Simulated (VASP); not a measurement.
Ti2BN:

```
CELL_PARAMETERS angstrom
2.62011 0.00000 0.00000
0.00000 2.62011 0.00000
0.00000 0.00000 5.84219
ATOMIC_POSITIONS crystal
Ti 0.00000 0.00000 0.72284
Ti 0.00000 0.00000 0.27716
B 0.50000 0.50000 0.50000
N 0.50000 0.50000 0.00000
```

The cell was built by a generator and needn't be a form met in nature.

```yaml
Program: VASP 6.6.1
Task: relaxation of cell and atoms
Functional: PBE
Potentials_or_basis: VASP PAW PBE potentials, release 64 (Ti_sv, B, N)
Cutoff: 520 eV
k_mesh: 6 × 6 × 3
Occupations: gaussian, width 0.15 eV
Spin: no spin polarisation
```

At the start: pressure 11.4 GPa; volume 10.03 Å³/atom.

Q: How do energy, volume and symmetry change on relaxing?

A: Over 8 steps the energy falls by 481.7 meV/atom and the volume is 10.04 Å³/atom (+0.1 %); space group P4/mmm (No. 123, to 0.05 Å).

Step by step:
| step | energy change (eV) | largest force (eV/Å) | pressure (GPa) | volume (Å³) |
| --- | --- | --- | --- | --- |
| 1 | 0.0000 | 5.2828 | 11.36 | 40.11 |
| 2 | -1.5769 | 1.2757 | -18.08 | 44.37 |
| 3 | -1.5812 | 1.1459 | -18.13 | 44.55 |
| 4 | -1.5999 | 2.7592 | 15.36 | 38.25 |
| 5 | -1.9022 | 0.4640 | -4.50 | 41.07 |
| 6 | -1.9023 | 0.5147 | -3.95 | 41.00 |
| 7 | -1.9228 | 0.1449 | 0.96 | 39.84 |
| 8 | -1.9267 | 0.0400 | 0.04 | 40.16 |

Final structure:
```
CELL_PARAMETERS angstrom
2.60852 0.00000 0.00000
0.00000 2.60852 0.00000
0.00000 0.00000 5.90153
ATOMIC_POSITIONS crystal
Ti 0.00000 0.00000 0.77695
Ti 0.00000 0.00000 0.22305
B 0.50000 0.50000 0.50000
N 0.50000 0.50000 0.00000
```

Caveat: the k mesh is coarse (spacing up to 0.40 Å⁻¹), so the values aren't converged; the relaxation stopped at a loose force limit of 0.08 eV/Å, so its end isn't a converged minimum.

Run time: the PBE cell relaxation behind this (4 atoms in its input) needed 64 s on one MPI rank of Intel Xeon Platinum 8559C (Emerald Rapids). The command was `mpirun -np 1 vasp_std > vasp.out`. The host was shared with other jobs, which can slow a run.
